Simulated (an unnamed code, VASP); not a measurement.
## W2CS2 (W2CS2 MXene monolayer) in two plane-wave programs

Aim: how closely do two programs agree when they are given the same cell, functional and k mesh? The cell is taken from a series of runs on this material, whose earlier steps may have relaxed, scaled, displaced or heated it; both programs get it as it stands.

Method: plane waves, with VASP 6.6.1 beside it; PBE with D3(BJ), in the unnamed code.

## (1) Starting point

The cell holds 5 atoms: 2 S, 2 W and 1 C. Its edges and angles: a = 3.241 Å, b = 3.241 Å, c = 23.383 Å, α = 90.0°, β = 90.0°, γ = 120.0°. Vacuum lies along c.

## (2) the unnamed code: single point, PBE with D3(BJ)

The unnamed code runs on its default PAW (the set named soft_2) files.

A single point takes one fixed geometry, so differences don't come from the geometry; what else differs is listed under the comparison.

input.yaml

```yaml
crystal:
  lattice:
    - [3.2406867322, 0.0, 0.0]
    - [-1.6203433661, 2.8065170358, 0.0]
    - [0.0, 0.0, 23.3834750428]
  atoms:
    - { symbol: S, position: [0.3333333333, 0.6666666667, 0.3848871899] }
    - { symbol: W, position: [0.6666666667, 0.3333333333, 0.4542308865] }
    - { symbol: C, position: [0.0, 0.0, 0.5] }
    - { symbol: W, position: [0.3333333333, 0.6666666667, 0.5457691135] }
    - { symbol: S, position: [0.6666666667, 0.3333333333, 0.6151128101] }
kpoints:
  mp_grid: { grid: [18, 18, 1] }
  band_path:
    path: [[0, 0, 0], [0.5, 0, 0], [0.33333333, 0.33333333, 0], [0, 0, 0]]
    npoints: 16
hamiltonian:
  xc: pbe
  dispersion: d3bj
scf:
  occupations: { method: fermi_dirac, width: 0.02585 }
  convergence: { dr2_threshold: 1.0e-10 }
efield:
  axis: 3
  dipole_correction: true
  ramp_position: 0.97
  ramp_width: 0.06
  amplitude: 0
output:
  dos: { projected: true, e_range: [-6, 5] }
  write_potential: true
  write_density: true
  volumetric_format: npy
  elf: true
```

Launch:

```console
$ dft run input.yaml --threads 2 --pin off --max-ram 3072MiB --backend cpu --events-out ev --progress --plain --runs-dir out
```

Numbers of over 12 decimals in the logs are rounded to 6 here.

The log of the run:

```text
Engine: dft, aarch64-unknown-linux-gnu
Pseudopotentials: kind: paw
Pseudopotential: S, paw, valence charge 6, recommended cutoff 420 eV (normal), S.paw
Pseudopotential: W, paw, valence charge 14, recommended cutoff 420 eV (normal), W.paw
Pseudopotential: C, paw, valence charge 4, recommended cutoff 420 eV (normal), C.paw
Functional definition: PBE
  parameter kappa = 0.804
  parameter beta = 0.066725
  exchange = pbe_x(kappa = kappa, mu = beta*pi^2/3)
  correlation = pbe_c(beta = beta)
Crystal: 5 atoms, lattice volume = 212.674 Å³
Basis set: ecut = 420 eV, 4255 PW (Γ)
Bands: 27, of which v1, the nominal top of the filled ones, is band 22 counted from 1 (21 counted from 0)
Symmetry: 6 space group operations
k-points: 37 of 324 (time reversal used)
Non-local potential: S, projectors of the file, l = 0: 2, l = 1: 2, l = 2: 2
Non-local potential: W, projectors of the file, l = 0: 3, l = 1: 2, l = 2: 2, l = 3: 1
Non-local potential: C, projectors of the file, l = 0: 2, l = 1: 2, l = 2: 1
PAW form: soft (Blöchl's): semilocal exchange-correlation on the pseudo side does not see the compensation charge
PAW one-centre angular grid: S, 110 points (default); XC on 64 Gauss nodes
PAW one-centre angular grid: W, 590 points (default); XC on 64 Gauss nodes
PAW one-centre angular grid: C, 110 points (default); XC on 64 Gauss nodes
Initial density: superposition of atomic densities (neutral atoms: chi_scale 0, normalization atom), corrected by the library's trained network
Initial wavefunctions: pseudopotential atomic-orbital guess
Functional: x = pbe(κ = 0.804, μ = 0.219515), c = pbe(β = 0.066725)
SCF iter   1: F=—  HF=-22827.902694 eV  |F-HF|=—  |Δ(HF+E_count)|=         —  Δρ=4.20e-3  dr2=7.14e-2  ethr=1.77e-3  p=0.000 e·Å  D=3.51e-14 V/Å  ΔV_dip=-0.00 eV  dr2_dipole=9.45e-9  V_vac-E_F(+/−)=5.20/5.20 eV  ⟨swp⟩=10.1  Hψ=6401  notcnv=0
efield: sawtooth ramp at fractional position 0.9700 (set: `efield.ramp_position`, or a place that a band, a saddle search or an elastic batch's reference lends), width 0.0600; the density the first Hamiltonian is built on has a dipole p = 0.000 e·Å; the dipole correction subtracts the counter field D = 3.51e-14 V/Å, which shifts the + side's vacuum level by -0.00 eV against the − side's; the planar-averaged density in the ramp window peaks in size at 1.0e-5 e/Å³
preconditioner: auto → LDOS  [metal: Δε(μ)=0.036 eV  Ē_g=7.933 eV  σ=0.026 eV  W_gap=0.33  n_scr=14 (ndim 8)  ℏωp=13.5 eV  f_vac=0.626  D(μ)=2.26/eV (n_scr^D=10)  β→1.0]
SCF iter   2: F=—  HF=-22827.902280 eV  |F-HF|=—  |Δ(HF+E_count)|=   4.14e-4  Δρ=1.88e-3  dr2=2.49e-2  ethr=1.62e-4  p=-0.000 e·Å  D=-3.83e-6 V/Å  ΔV_dip=0.00 eV  dr2_dipole=3.54e-10  V_vac-E_F(+/−)=5.11/5.11 eV  ⟨swp⟩=3.1  Hψ=1851  notcnv=0  defer=11
SCF iter   3: F=—  HF=-22827.899232 eV  |F-HF|=—  |Δ(HF+E_count)|=   3.05e-3  Δρ=2.77e-4  dr2=3.15e-4  ethr=5.66e-5  p=0.000 e·Å  D=4.95e-6 V/Å  ΔV_dip=-0.00 eV  dr2_dipole=2.13e-9  V_vac-E_F(+/−)=5.04/5.04 eV  ⟨swp⟩=2.3  Hψ=1422  notcnv=0  defer=11
SCF iter   4: F=—  HF=-22827.899292 eV  |F-HF|=—  |Δ(HF+E_count)|=   5.97e-5  Δρ=1.02e-4  dr2=2.42e-5  ethr=7.15e-7  p=-0.000 e·Å  D=-1.76e-6 V/Å  ΔV_dip=0.00 eV  dr2_dipole=8.38e-10  V_vac-E_F(+/−)=5.05/5.05 eV  ⟨swp⟩=3.4  Hψ=2280  notcnv=0  defer=11
SCF iter   5: F=—  HF=-22827.899300 eV  |F-HF|=—  |Δ(HF+E_count)|=   7.77e-6  Δρ=2.10e-5  dr2=1.15e-6  ethr=5.50e-8  p=-0.000 e·Å  D=-1.55e-7 V/Å  ΔV_dip=0.00 eV  dr2_dipole=4.33e-11  V_vac-E_F(+/−)=5.05/5.05 eV  ⟨swp⟩=2.9  Hψ=2192  notcnv=0  defer=11
SCF iter   6: F=—  HF=-22827.899196 eV  |F-HF|=—  |Δ(HF+E_count)|=   1.04e-4  Δρ=4.83e-6  dr2=4.92e-8  ethr=2.60e-9  p=-0.000 e·Å  D=-6.90e-8 V/Å  ΔV_dip=0.00 eV  dr2_dipole=1.54e-12  V_vac-E_F(+/−)=5.05/5.05 eV  ⟨swp⟩=2.9  Hψ=1996  notcnv=0  defer=11
SCF iter   7: F=—  HF=-22827.899196 eV  |F-HF|=—  |Δ(HF+E_count)|=   1.42e-7  Δρ=1.38e-6  dr2=4.56e-9  ethr=1.12e-10  p=-0.000 e·Å  D=-5.83e-9 V/Å  ΔV_dip=0.00 eV  dr2_dipole=1.06e-12  V_vac-E_F(+/−)=5.05/5.05 eV  ⟨swp⟩=2.6  Hψ=1754  notcnv=0  defer=11
SCF iter   8: F=—  HF=-22827.899196 eV  |F-HF|=—  |Δ(HF+E_count)|=   1.18e-8  Δρ=3.51e-7  dr2=1.37e-10  ethr=1.04e-11  p=-0.000 e·Å  D=-1.08e-8 V/Å  ΔV_dip=0.00 eV  dr2_dipole=2.59e-13  V_vac-E_F(+/−)=5.05/5.05 eV  ⟨swp⟩=2.7  Hψ=1727  notcnv=0  defer=11
SCF iter   9: F=-22827.899196 eV  HF=-22827.899196 eV  |F-HF|=3.64e-12  |Δ(HF+E_count)|=   1.02e-9  Δρ=5.41e-8  dr2=4.46e-12  ethr=1.00e-12  p=0.000 e·Å  D=1.80e-9 V/Å  ΔV_dip=-0.00 eV  dr2_dipole=3.08e-17  V_vac-E_F(+/−)=5.05/5.05 eV  ⟨swp⟩=5.5  Hψ=2866  notcnv=0
SCF 1 converged in 9 iterations: F = -22827.899196 eV  dr2 = 4.46e-12
  greatest PAW one-centre occupation: 1.000 electrons in one spin orbital (limit 2), on the W atom at site 3 (counted from 0), in its partial waves of l = 0
NSCF: frozen V_eff on 49 k-points
efield: sawtooth ramp at fractional position 0.9700 (kept from the solve that this one continues, or follows in the run), width 0.0600; the density the first Hamiltonian is built on has a dipole p = 0.000 e·Å; the dipole correction subtracts the counter field D = 1.80e-9 V/Å, which shifts the + side's vacuum level by -0.00 eV against the − side's; the planar-averaged density in the ramp window peaks in size at 2.2e-6 e/Å³
WARN: The output density's exchange-correlation potential varies sharply where the density is thin. Do not read a vacuum level from v_tot or v_xc, or from such a field of the output density. On a cell that repeats whose density bears no net charge and no dipole along the vacuum's axis use v_es (v_loc + v_h of the components); under efield.dipole_correction with no amplitude use v_es + v_field, which holds any externa [...]
SCF converged after 9 iterations
Free energy (F): -22827.899196 eV
Harris-Foulkes:  -22827.899196 eV  (|F-HF|=3.64e-12)
Internal energy: -22827.894337 eV  (E = F + TS)
E sigma→0 (E₀):  -22827.896766 eV
Entropy (-TS):   -0.004859 eV (-0.972 meV/atom)
Fermi energy:    1.845335 eV
Dipole field:    D = -0.000000 V/Å  (p = -0.000000 e·Å, saw-weighted, corrected)
Work function:   Φ+ = 5.0456 eV   Φ− = 5.0457 eV
Levels:          The Fermi level and band energies are counted from a zero that moves with the ramp; work functions are not
--- Per-component energies (eV) ---
  E_band       = -868.272603
  E_kinetic    = 1207.765405
  E_local      = -43639.087880  (includes V_loc(G=0)·N_el)
  E_nonlocal   = 83.973607
  E_hartree    = 21229.884714
  E_xc         = -777.880375
  E_vxc        = -714.321819  (∫ρ·V_xc dr)
  E_paw        = -18424.485956  (= ΣΔE_a)
  E_vpaw       = -266.371079  (= ΣTr[D̂ρ^β])
  E_aug_tail   = -0.000121  (compensation charges beyond the density's cutoff)
  E_efield     = 0.000000  (sawtooth field / dipole correction)
  E_vefield    = 0.000000  (∫n·V_field dr)
  E_ewald      = 17493.674505
  E_disp       = -1.738234  (pairwise vdW)
  E_smearing   = -0.004859  (= −TS)
  E_closure    = -0.000000  (closes the sum)
  Σ components = -22827.899196   (vs F -22827.899196, Δ=0.00e0)
--- Band table (eV; the first three rows and the last of 37) ---
  k-point 0: bands = [... 18 lower, -0.6677, -0.6677, 0.7462, 1.2073, 1.2073, 2.5616, 2.5616, 2.9869, ... 1 higher]
  k-point 1: bands = [... 18 lower, -0.7799, -0.5610, 0.5053, 1.2392, 1.3478, 2.5727, 2.6434, 3.1885, ... 1 higher]
  k-point 2: bands = [... 18 lower, -1.0165, -0.5226, 0.0771, 1.2538, 1.5438, 2.6212, 2.9134, 3.4919, ... 1 higher]
  k-point 36: bands = [... 18 lower, -2.3834, -2.3834, 1.1236, 1.1236, 1.3668, 3.5139, 3.5139, 4.2171, ... 1 higher]
```

Elapsed: 17 s, on 2 threads of Arm Neoverse V2, shared host; peak memory 0.55 GiB.

Reading the cycles: dr2 is the Hartree energy of the density residual (eV), the measure of convergence; HF is the Harris–Foulkes estimate of the energy, which meets the free energy F at convergence.

## (3) VASP: single point, PBE with D3(BJ)

The same cell, functional, mesh and smearing now go to VASP, with its own data sets.

Lines of VASP's logs that name or quote its potential files are left out.

INCAR

```
SYSTEM = W2CS2
PREC = Accurate
ENCUT = 520
EDIFF = 1E-06
NELM = 120
ISMEAR = -1
SIGMA = 0.02585
LREAL = .FALSE.
ALGO = Normal
GGA = PE
IVDW = 12
NBANDS = 20
LASPH = .TRUE.
LORBIT = 11
LWAVE = .FALSE.
LCHARG = .FALSE.
ISIF = 2
LDIPOL = .TRUE.
IDIPOL = 3
DIPOL = 0.5 0.5 0.5
LVHAR = .TRUE.
GGA_COMPAT = .FALSE.
NELMDL = -8
KPAR = 2
```

POSCAR

```
W2CS2
1.0
    3.2406867322      0.0000000000      0.0000000000
   -1.6203433661      2.8065170358      0.0000000000
    0.0000000000      0.0000000000     23.3834750428
S W C
2 2 1
Direct
    0.3333333333      0.6666666667      0.3848871899
    0.6666666667      0.3333333333      0.6151128101
    0.6666666667      0.3333333333      0.4542308865
    0.3333333333      0.6666666667      0.5457691135
    0.0000000000      0.0000000000      0.5000000000
```

KPOINTS

```
Automatic mesh
0
Gamma
18 18 1
0 0 0
```

PAW data sets: S, W and C (PBE family, release 64).

Launch:

```console
$ mpirun -np 2 vasp_std
```

The log of the run:

```text
[banner, memory and clock lines left out]
running    2 mpi-ranks, on    1 nodes
 distrk:  each k-point on    1 cores,    2 groups
 distr:  one band on    1 cores,    1 groups

 POSCAR found type information on POSCAR S W C
 POSCAR found :  3 types and       5 ions
 LDA part: xc-table for (Slater+PW92), standard interpolation
 POSCAR, INCAR and KPOINTS ok, starting setup
 FFT: planning ... GRIDC
 FFT: planning ... GRID_SOFT
 FFT: planning ... GRID
 WAVECAR not read
 entering main loop
       N       E                     dE             d eps       ncg     rms          rms(c)
DAV:   1     0.195384308083E+03    0.19538E+03   -0.10699E+04  1480   0.109E+03
DAV:   2    -0.255416512540E+02   -0.22093E+03   -0.21427E+03  2168   0.240E+02
DAV:   3    -0.491533438714E+02   -0.23612E+02   -0.22974E+02  1848   0.842E+01
DAV:   4    -0.500770585770E+02   -0.92371E+00   -0.91451E+00  2184   0.180E+01
DAV:   5    -0.501003697898E+02   -0.23311E-01   -0.23249E-01  2104   0.270E+00
DAV:   6    -0.501013893133E+02   -0.10195E-02   -0.10193E-02  2212   0.555E-01
DAV:   7    -0.501014337742E+02   -0.44461E-04   -0.44458E-04  2144   0.101E-01
DAV:   8    -0.501014361792E+02   -0.24050E-05   -0.24047E-05  2184   0.211E-02    0.429E+01
DAV:   9    -0.451629198408E+02    0.49385E+01   -0.23870E+01  1972   0.259E+01    0.168E+01
DAV:  10    -0.449799614671E+02    0.18296E+00   -0.23532E+00  1872   0.102E+01    0.836E+00
DAV:  11    -0.448977684093E+02    0.82193E-01   -0.31278E-01  1944   0.447E+00    0.763E-01
DAV:  12    -0.448953907884E+02    0.23776E-02   -0.41412E-02  1756   0.148E+00    0.336E-01
DAV:  13    -0.448943909586E+02    0.99983E-03   -0.76673E-03  2136   0.468E-01    0.158E-01
DAV:  14    -0.448939436283E+02    0.44733E-03   -0.12723E-03  1860   0.218E-01    0.818E-02
[...]
DAV:  18    -0.448939428251E+02   -0.69064E-04   -0.63904E-06  1964   0.166E-02    0.142E-02
DAV:  19    -0.448940870659E+02   -0.14424E-03   -0.28237E-05  1864   0.258E-02    0.821E-03
DAV:  20    -0.448941016056E+02   -0.14540E-04   -0.41376E-06  1876   0.122E-02    0.392E-03
DAV:  21    -0.448941394052E+02   -0.37800E-04   -0.18223E-06  1360   0.566E-03    0.226E-03
DAV:  22    -0.448941481558E+02   -0.87506E-05   -0.36155E-07  1232   0.335E-03    0.140E-03
DAV:  23    -0.448941554236E+02   -0.72678E-05   -0.17897E-07  1000   0.247E-03    0.210E-03
DAV:  24    -0.448941589527E+02   -0.35290E-05   -0.25880E-07  1184   0.171E-03    0.113E-03
DAV:  25    -0.448941592698E+02   -0.31718E-06   -0.19732E-08   928   0.762E-04
   1 F= -.46632200E+02 E0= -.46629641E+02  d E =-.511774E-02
```

Hardware: 2 MPI ranks of Intel Xeon Platinum 8259CL at 2.50GHz (Skylake/Cascade Lake), shared host.

OUTCAR, selected parts (step 3):

```text
ion  position               nearest neighbor table
   1  0.333  0.667  0.385-   3 2.48   3 2.48   3 2.48
   2  0.667  0.333  0.615-   4 2.48   4 2.48   4 2.48
   3  0.667  0.333  0.454-   5 2.16   5 2.16   5 2.16   1 2.48   1 2.48   1 2.48   4 2.84   4 2.84
                             4 2.84
   4  0.333  0.667  0.546-   5 2.16   5 2.16   5 2.16   2 2.48   2 2.48   2 2.48   3 2.84   3 2.84
                             3 2.84
   5  0.000  0.000  0.500-   3 2.16   4 2.16   3 2.16   4 2.16   3 2.16   4 2.16

  LATTYP: Found a hexagonal cell.
 ALAT       =     3.2406867322
 C/A-ratio  =     7.2155925503

 Subroutine GETGRP returns: Found 12 space group operations
 (whereof 12 operations were pure point group operations)

The static configuration has the point symmetry D_3d.

 Found     37 irreducible k-points:

   k-points           NKPTS =     37   k-points in BZ     NKDIM =     37   number of bands    NBANDS=     20

   dimension x,y,z NGX =    24 NGY =   24 NGZ =  180
   dimension x,y,z NGXF=    48 NGYF=   48 NGZF=  360

   ENCUT  =  520.0 eV  38.22 Ry    6.18 a.u.   6.03  6.03 43.48*2*pi/ulx,y,z

   NELECT =      28.0000    total number of electrons

 k-points in reciprocal lattice and weights: Automatic mesh
   0.00000000  0.00000000  0.00000000       0.003
   0.05555556  0.00000000  0.00000000       0.019
   0.11111111  0.00000000  0.00000000       0.019
   0.16666667 -0.00000000  0.00000000       0.019
   0.22222222  0.00000000  0.00000000       0.019
   0.27777778  0.00000000  0.00000000       0.019
   0.33333333 -0.00000000  0.00000000       0.019
   0.38888889 -0.00000000  0.00000000       0.019
   0.44444444  0.00000000  0.00000000       0.019
[...]
0.33333333  0.27777778  0.00000000       0.037
   0.33333333  0.33333333  0.00000000       0.006

 dipolmoment           0.000000      0.000000     -0.000000 electrons x Angstroem

 average (electrostatic) potential at core
       1 -92.6970       2 -92.6970       3 -47.6163       4 -47.6163       5 -56.6759

 E-fermi :  -0.6961

 k-point     1 :       0.0000    0.0000    0.0000
  band No.  band energies     occupation
    ...
     11      -3.2050      2.00000
     12      -3.2050      2.00000
     13      -1.8021      2.00000
     14      -1.2848      2.00000
     15      -1.2848      2.00000
     16       0.0177      0.00000
     17       0.0177      0.00000
     18       0.5021      0.00000
     19       1.4963      0.00000
     20       1.4963      0.00000

 k-point     2 :       0.0556    0.0000    0.0000
  band No.  band energies     occupation
    ...
     11      -3.3155      2.00000
     12      -3.0871      2.00000
     13      -2.0299      2.00000
     14      -1.2576      2.00000
     15      -1.1590      2.00000
     16       0.0302      0.00000
     17       0.1009      0.00000
     18       0.7008      0.00000
     19       1.3859      0.00000
     20       1.4991      0.00000

 k-point     3 :       0.1111    0.0000    0.0000
  band No.  band energies     occupation
    ...
     11      -3.5534      2.00000
     12      -3.0462      2.00000
     13      -2.4517      2.00000
     14      -1.2531      2.00000
     15      -0.9739      1.99996
     16       0.0824      0.00000
     17       0.3737      0.00000
     18       0.9693      0.00000
     19       1.4001      0.00000
     20       1.4871      0.00000

 Edisp (eV)   -1.73804

  Total      -0.15994    -0.15994    -0.56871     0.00000     0.00000     0.00000
  in kB      -1.20491    -1.20491    -4.28436     0.00000     0.00000     0.00000
  external pressure =       -2.23 kB  Pullay stress =        0.00 kB

  energy-cutoff  :      520.00
  volume of cell :      212.67
      direct lattice vectors                 reciprocal lattice vectors
     3.240686732  0.000000000  0.000000000     0.308576571  0.178156766  0.000000000
    -1.620343366  2.806517036  0.000000000     0.000000000  0.356313533  0.000000000
     0.000000000  0.000000000 23.383475043     0.000000000  0.000000000  0.042765243

 POSITION                                       TOTAL-FORCE (eV/Angst)
 -----------------------------------------------------------------------------------
     -0.00000      1.87101      9.00000        -0.000000      0.000000      0.049093
      1.62034      0.93551     14.38348         0.000000      0.000000     -0.049093
      1.62034      0.93551     10.62150        -0.000000      0.000000      0.121137
     -0.00000      1.87101     12.76198         0.000000     -0.000000     -0.121137
      0.00000      0.00000     11.69174        -0.000000      0.000000      0.000000
 -----------------------------------------------------------------------------------
    total drift:                               -0.000000      0.000000      0.000000

  FREE ENERGIE OF THE ION-ELECTRON SYSTEM (eV)
  ---------------------------------------------------
  free  energy   TOTEN  =       -46.6321995025 eV

  energy  without entropy=      -46.6270817598  energy(sigma->0) =      -46.62964063

 vacuum level on the upper side and lower side of the slab         4.350         4.350

 total charge
# of ion       s       p       d       tot
------------------------------------------
    1        1.359   2.358   0.000   3.717
    2        1.359   2.358   0.000   3.717
    3        0.575   0.755   4.264   5.594
    4        0.575   0.755   4.264   5.594
    5        0.869   1.584   0.000   2.453
--------------------------------------------------
tot          4.738   7.810   8.527  21.075

[... 3 further parts left out ...]
```

This run has no spin polarisation, so a moment on W, if there is one, isn't seen. The data set W keeps the semicore shell frozen, which is cheaper and a little less accurate.

## (4) Side by side

Known differences besides the potentials themselves: the data sets hold 44 valence electrons in the unnamed code (on its default PAW (the set named soft_2) files) and 28 in VASP; the cutoff is 420 eV in the unnamed code and 520 eV in VASP. Total energies have different zeros and are not compared.

Both answers:

| quantity | unnamed code | VASP | difference |
| --- | --- | --- | --- |
| work function, lower of the two faces (eV) | 5.05 | 5.05 | 0.00 |
| work function, higher of the two faces (eV) | 5.05 | 5.05 | 0.00 |

Where the cell holds vacuum, a pressure given here is an average over it and none of the material.

## (5) What came out

| Quantity | Value |
| --- | --- |
| difference in work function, lower of the two faces (single point, PBE with D3(BJ)) | -4.5e-4 eV |

The difference in work function, lower of the two faces is -4.5e-4 eV (single point, PBE with D3(BJ)). The data sets hold unlike numbers of valence electrons (44 in the unnamed code and 28 in VASP), so part of the differences may come from the potentials. Such differences can come from data sets, numerical settings and the points named under the comparisons, not from the functional's error against experiment.

[Lines on the potential files, build, host, timing and source positions are cut from VASP's logs without a mark.]

[Logs are printed without paths, hosts, clocks, repeated set-up lines and the standing remarks that a program may print on its own settings, such as how far it seeks lower states.]

[Hosts, paths, dates, database ids (printed as entryN), source tags and the programs' standing remarks are cut or masked in the printed files.]

[VASP runs that did not converge can be left out without a line of their own.]
